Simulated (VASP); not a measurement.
# N in VASP: notebook, part 2 of 2

VASP 6.6.1.

## (5) Molecular dynamics, PBE+D3(BJ)

INCAR

```
SYSTEM = N
PREC = Accurate ; ENCUT = 520
EDIFF = 1E-5 ; ISMEAR = -1
SIGMA = 0.05 ; LREAL = Auto
LASPH = .True. ; NELM = 60
ALGO = Normal ; ISIF = 2
LWAVE = .False. ; LCHARG = .False.
GGA = PE ; IVDW = 12
IBRION = 0 ; NSW = 40
POTIM = 1.0 ; TEBEG = 700.0
TEEND = 700.0 ; ISYM = 0
NELMIN = 4 ; RANDOM_SEED = 946813 0 0
MDALGO = 3 ; LANGEVIN_GAMMA = 20
```

KPOINTS

```
regular mesh
0
Gamma
  1 1 1
  0 0 0
```

POSCAR

```
N
1.0
    8.8620950000      0.0000000000      0.0000000000
    0.0000000000      8.8620950000      0.0000000000
    0.0000000000      0.0000000000      8.8620950000
N
24
Direct
    0.1442278800      0.3698865600      0.3116938700
    0.1813638500      0.3801345600      0.1933328200
   -0.0865985300      1.0599129400      0.2067806400
   -0.1511419400      0.9741578300      0.2698195900
    0.7826123800      0.6243362600      0.5284674800
    0.8616294900      0.6221308700      0.4323730000
    0.1254868800      0.9584758000      0.5354361100
    0.1366239300      0.8374586300      0.5628684100
    0.7335819900      0.8935644700      0.8943473800
    0.8081486700      0.9007729800      0.7950779400
    0.4335808800      0.6363720100      0.3560950900
    0.4268470900      0.7317361000      0.2763206500
    0.7066244600      0.3004697500      0.7420171600
    0.8006392100      0.2635896700      0.6693978200
    0.8544968300      0.5377005600      1.0494834300
    0.9122328400      0.5529858500      0.9403077000
    0.5797894000      0.2937722700      0.1632195400
    0.6170306300      0.3146728400      0.2800878900
    0.4961030000      0.0037079600      0.6017713400
    0.5271563800      0.0209476800      0.4825168200
    0.4641492300      0.5818459300      0.9174543100
    0.4350717500      0.5943748900      0.7971295500
    0.1653597800      0.8367134100      1.0177013800
    0.2084010300      0.9225882800      0.9385421700
```

Potentials or basis: VASP PAW PBE potentials, release 64 (N).

Command:

```bash
$ cat potpaw_PBE.64/N/POTCAR > POTCAR
$ mpirun -np 1 vasp_gam > vasp.out
```

OUTCAR:

```text
SYSTEM = N
   PREC = Accurate
   ENCUT = 520
   EDIFF = 1E-5
   ISMEAR = -1
   LREAL = Auto
   LASPH = .True.
   NELM = 60
   ISIF = 2
   GGA = PE
   IVDW = 12
   IBRION = 0
   NSW = 40
   POTIM = 1.0
   TEBEG = 700.0
   ISYM = 0
   NELMIN = 4
 IVDW          = 12

 ion  position               nearest neighbor table
   1  0.144  0.370  0.312-   2 1.10
   2  0.181  0.380  0.193-   1 1.10
   3  0.913  0.060  0.207-   4 1.10
   4  0.849  0.974  0.270-   3 1.10
   5  0.783  0.624  0.528-   6 1.10
   6  0.862  0.622  0.432-   5 1.10
[... 16 lines left out ...]
  23  0.165  0.837  0.018-  24 1.10
  24  0.208  0.923  0.939-  23 1.10

IMPORTANT INFORMATION: All symmetrisations will be switched off!
NOSYMM: (Re-)initialisation of all symmetry stuff for point group C_1.

----------------------------------------------------------------------------------------

                                     Primitive cell

  volume of cell :     695.9999

  direct lattice vectors                    reciprocal lattice vectors
     8.862095000  0.000000000  0.000000000     0.112840135  0.000000000  0.000000000
     0.000000000  8.862095000  0.000000000     0.000000000  0.112840135  0.000000000
     0.000000000  0.000000000  8.862095000     0.000000000  0.000000000  0.112840135

  length of vectors
     8.862095000  8.862095000  8.862095000     0.112840135  0.112840135  0.112840135

  position of ions in fractional coordinates (direct lattice)
     0.144227880  0.369886560  0.311693870
     0.181363850  0.380134560  0.193332820
     0.913401470  0.059912940  0.206780640
     0.848858060  0.974157830  0.269819590
     0.782612380  0.624336260  0.528467480
     0.861629490  0.622130870  0.432373000
[... 16 lines left out ...]
     0.165359780  0.836713410  0.017701380
     0.208401030  0.922588280  0.938542170

  ion indices of the primitive-cell ions
   primitive index   ion index
[... 89 lines left out ...]
   IALGO  =     38    algorithm
   IMIX   =      4    mixing-type and parameters
     AMIX     =   0.40;   BMIX     =  1.00
     AMIX_MAG =   1.60;   BMIX_MAG =  1.00
  volume/ion in A,a.u.               =      29.00       195.70
  Fermi-wavevector in a.u.,A,eV,Ry     =   0.911169  1.721859 11.295946  0.830229
  Thomas-Fermi vector in A             =   2.035417
   LORBIT       =      0    0 simple, 1 ext, 2 COOP (PROOUT), +10 PAW based schemes
   GGA     = PE    functional components
   LHFCALC =     F    Hartree Fock is set to
   AEXX    =    0.0000 exact exchange contribution
   IVDW    =    12    specifies the selected vdW correction
   LEPSILON=     F    determine dielectric tensor
   LRPA    =     F    only Hartree local field effects (RPA)
 molecular dynamics for ions
 non-spin polarized calculation
  energy-cutoff  :      520.00
  volume of cell :      696.00
 maximum number of plane-waves:      9403
 NGX is ok and might be reduce to    70
   NGX = 33   NGY = 33   NGZ = 33

--------------------------------------- Ionic step        1  -------------------------------------------

 number of electron     120.0000003 magnetization

 Free energy of the ion-electron system (eV)
  ---------------------------------------------------
  ext. energy  EPLUGINS =         0.00000000
  ---------------------------------------------------
  free energy    TOTEN  =      -199.77923746 eV

  energy without entropy =     -199.77923746  energy(sigma->0) =     -199.77923746

------------------------ aborting loop because EDIFF is reached ----------------------------------------

 Edisp (eV)   -0.99912

 E8    (eV) :    -0.2363
[... 197 lines left out ...]
  ENERGY OF THE ELECTRON-ION-THERMOSTAT SYSTEM (eV)
  ---------------------------------------------------
% ion-electron   TOTEN  =      -200.656477  see above
  kinetic energy EKIN   =         2.153258
  kin. lattice  EKIN_LAT=         0.000000  (temperature  694.09 K)
  nose potential ES     =         0.000000
  nose kinetic   EPS    =         0.000000
  ---------------------------------------------------
  total energy   ETOTAL =      -198.503219 eV

[... ionic steps 4 to 37 ...]

--------------------------------------- Ionic step       38  -------------------------------------------

 number of electron     119.9999997 magnetization

------------------------ aborting loop because EDIFF is reached ----------------------------------------
[... 139 lines left out ...]
--------------------------------------- Ionic step       40  -------------------------------------------

 number of electron     120.0000005 magnetization

 Free energy of the ion-electron system (eV)
  ---------------------------------------------------
  ext. energy  EPLUGINS =         0.00000000
  ---------------------------------------------------
  free energy    TOTEN  =      -199.10210027 eV

  energy without entropy =     -199.10210027  energy(sigma->0) =     -199.10210027

 E-fermi :  -5.8725     XC(G=0):  -5.4847

 val. band max:       -7.1596236558   @ k =   0.0000   0.0000   0.0000
 cond. band min:      -0.0047076224   @ k =   0.0000   0.0000   0.0000
 fundamental gap:      7.1549160334
 Fermi energy:        -5.8724891166

 k-point     1 :       0.0000    0.0000    0.0000
  band No.  band energies     occupation
      1     -26.4014      2.00000
      2     -26.3371      2.00000
      3     -25.7981      2.00000
      4     -25.7403      2.00000
      5     -25.6822      2.00000
      6     -25.6485      2.00000
[... 64 lines left out ...]
     71       0.5839      0.00000
     72       0.6230      0.00000
 [bands above 72 left out]

------------------------ aborting loop because EDIFF is reached ----------------------------------------

 Edisp (eV)   -1.01797

 E8    (eV) :    -0.2432
[... 53 lines left out ...]
  ENERGY OF THE ELECTRON-ION-THERMOSTAT SYSTEM (eV)
  ---------------------------------------------------
% ion-electron   TOTEN  =      -200.120074  see above
  kinetic energy EKIN   =         1.810117
  kin. lattice  EKIN_LAT=         0.000000  (temperature  583.48 K)
  nose potential ES     =         0.000000
  nose kinetic   EPS    =         0.000000
  ---------------------------------------------------
  total energy   ETOTAL =      -198.309958 eV
```

OSZICAR:

```text
N       E                     dE             d eps       ncg     rms          rms(c)
DAV:   1     0.114833349642E+04    0.11483E+04   -0.60644E+04   154   0.145E+03
[... 317 lines left out ...]
     39 T=   579. E= -.19829129E+03 F= -.20008789E+03 E0= -.20008789E+03  EK= 0.17966E+01 SP= 0.00E+00 SK= 0.00E+00
       N       E                     dE             d eps       ncg     rms          rms(c)
DAV:   1    -0.199096730300E+03   -0.26282E-01   -0.66223E-01   147   0.407E+00    0.346E-01
DAV:   2    -0.199102334498E+03   -0.56042E-02   -0.63318E-02   180   0.108E+00    0.207E-01
DAV:   3    -0.199102184765E+03    0.14973E-03   -0.22991E-03   195   0.191E-01    0.140E-01
DAV:   4    -0.199102102944E+03    0.81821E-04   -0.30967E-04   180   0.796E-02    0.652E-02
DAV:   5    -0.199102100269E+03    0.26743E-05   -0.92385E-05   179   0.453E-02
     40 T=   583. E= -.19830996E+03 F= -.20012007E+03 E0= -.20012007E+03  EK= 0.18101E+01 SP= 0.00E+00 SK= 0.00E+00
```

CONTCAR:

```text
N
   1.00000000000000
     8.8620950000000001    0.0000000000000000    0.0000000000000000
     0.0000000000000000    8.8620950000000001    0.0000000000000000
     0.0000000000000000    0.0000000000000000    8.8620950000000001
  N
    24
Direct
     0.1586278793627288    0.3918903007040169    0.3008210507995540
     0.2066352862248773    0.3794457401996941    0.1879943576560795
     0.9418056978888292    0.0559328176446636    0.2457963001935808
     0.8371207883427648    0.9844270309078444    0.2403810078753209
     0.7700025383884408    0.6016658647170057    0.4947948562356335
     0.8585465927845596    0.6292955638400936    0.4085133414695014
[... 16 lines left out ...]
     0.1096500698856915    0.8415052298833382    0.0313949431452663
     0.1878856855184854    0.9076287927952523    0.9598226322165855

 -0.10413642E-04  0.30539505E-02 -0.40317646E-03
 -0.14894723E-02 -0.21403991E-02 -0.22256267E-02
  0.79882781E-02 -0.47315267E-02  0.13464007E-01
 -0.42571210E-02  0.45600896E-04 -0.56513182E-02
  0.71895803E-02 -0.45369308E-02 -0.10546890E-01
 -0.32424565E-02  0.99108326E-03 -0.93249333E-02
[... 16 lines left out ...]
 -0.14282014E-01  0.12421105E-02 -0.61824805E-02
 -0.58100125E-02  0.45504574E-02  0.40599238E-02

           1
   1.00000000000000
  0.10000000E+01  0.00000000E+00  0.00000000E+00  0.00000000E+00
  0.15862670E+00  0.39223491E+00  0.30077556E+00
  0.20646721E+00  0.37920422E+00  0.18774322E+00
  0.94270710E+00  0.55398912E-01  0.24731558E+00
  0.83664041E+00  0.98443218E+00  0.23974331E+00
  0.77081381E+00  0.60115392E+00  0.49360474E+00
  0.85818071E+00  0.62940740E+00  0.40746111E+00
[... 64 lines left out ...]
  0.00000000E+00  0.00000000E+00  0.00000000E+00
  0.00000000E+00  0.00000000E+00  0.00000000E+00
```

It took 41 min on 1 thread of AMD EPYC 7R43 (Zen 3), shared host; peak memory 0.73 GiB.

What came out:

```
Dispersion energy per atom : -0.042 eV
```

Step by step:
| step | potential energy change (eV) | largest force (eV/Å) | pressure (GPa) | volume (Å³) | temperature (K) |
| --- | --- | --- | --- | --- | --- |
| 1 | 0.0000 | 1.7139 | 1.41 | 696.00 | 721 |
| 2 | -0.0078 | 3.3641 | 0.63 | 696.00 | 736 |
| 3 | 0.1219 | 4.9057 | -0.13 | 696.00 | 694 |
| 4 | 0.2494 | 5.3824 | -0.91 | 696.00 | 652 |
| 5 | 0.3268 | 6.3347 | -1.75 | 696.00 | 645 |
| 6 | 0.3208 | 6.3561 | -2.22 | 696.00 | 658 |
| 7 | 0.2172 | 5.4223 | -2.24 | 696.00 | 692 |
| 8 | 0.1060 | 3.5330 | -1.90 | 696.00 | 748 |
| 9 | 0.0320 | 3.4598 | -1.21 | 696.00 | 794 |
| 10 | 0.1108 | 4.4933 | -0.20 | 696.00 | 816 |
| 11 | 0.3133 | 8.1652 | 0.81 | 696.00 | 760 |
| 12 | 0.4367 | 9.7423 | 1.44 | 696.00 | 676 |
| 13 | 0.3642 | 8.3241 | 1.56 | 696.00 | 683 |
| 14 | 0.1465 | 4.2379 | 1.22 | 696.00 | 755 |
| 15 | 0.0043 | 3.3305 | 0.53 | 696.00 | 803 |
| 16 | 0.0699 | 4.4577 | -0.20 | 696.00 | 780 |
| 17 | 0.3013 | 6.8631 | -0.89 | 696.00 | 695 |
| 18 | 0.5022 | 7.8729 | -1.39 | 696.00 | 613 |
| 19 | 0.5733 | 7.9530 | -1.77 | 696.00 | 585 |
| 20 | 0.4949 | 7.0042 | -1.94 | 696.00 | 613 |
| 21 | 0.3039 | 4.9911 | -1.84 | 696.00 | 674 |
| 22 | 0.1514 | 3.7372 | -1.37 | 696.00 | 731 |
| 23 | 0.2066 | 4.1625 | -0.63 | 696.00 | 711 |
| 24 | 0.4454 | 8.2422 | 0.20 | 696.00 | 608 |
| 25 | 0.6801 | 11.3961 | 0.85 | 696.00 | 524 |
| 26 | 0.6496 | 10.4239 | 1.12 | 696.00 | 506 |
| 27 | 0.4156 | 6.6388 | 1.00 | 696.00 | 573 |
| 28 | 0.2019 | 3.9786 | 0.55 | 696.00 | 670 |
| 29 | 0.2084 | 3.6019 | 0.06 | 696.00 | 693 |
| 30 | 0.4255 | 6.0136 | -0.46 | 696.00 | 630 |
| 31 | 0.6841 | 7.8598 | -0.82 | 696.00 | 541 |
| 32 | 0.7883 | 8.5778 | -1.14 | 696.00 | 499 |
| 33 | 0.7322 | 8.3739 | -1.39 | 696.00 | 535 |
| 34 | 0.5237 | 7.2764 | -1.46 | 696.00 | 589 |
| 35 | 0.2915 | 4.8060 | -1.17 | 696.00 | 633 |
| 36 | 0.1976 | 3.3978 | -0.58 | 696.00 | 637 |
| 37 | 0.3016 | 5.0162 | 0.18 | 696.00 | 633 |
| 38 | 0.5344 | 7.2176 | 0.96 | 696.00 | 607 |
| 39 | 0.6905 | 9.3023 | 1.41 | 696.00 | 579 |
| 40 | 0.6583 | 9.0245 | 1.42 | 696.00 | 583 |

Caveat: the k points lie up to 0.71 Å⁻¹ apart; the standard files for N, O and F lose accuracy on very short bonds.

## (6) Summary

| task | cell | pressure (GPa) | largest force (eV/Å) |
| --- | --- | --- | --- |
| single point | as given, atomic positions A | 3.3 | 9.15 |
| single point | as given, atomic positions B | 1.7 | 6.23 |
| single point | as given, atomic positions C | 0.5 | 5.04 |
| molecular dynamics | as given, atomic positions D | - | - |

Alike in all rows: level PBE+D3(BJ); potentials or basis VASP PAW PBE potentials, release 64 (N); no spin polarisation; k mesh 1 × 1 × 1; cutoff (eV) 520; smearing fermi-dirac 0.05 eV.

Caveats: all runs use coarse meshes; the standard files for N, O and F lose accuracy on very short bonds; the atoms stand as in a frame of molecular dynamics (at least some runs).

Total energies depend on the potentials used, so only differences within one code and one set of settings carry meaning.
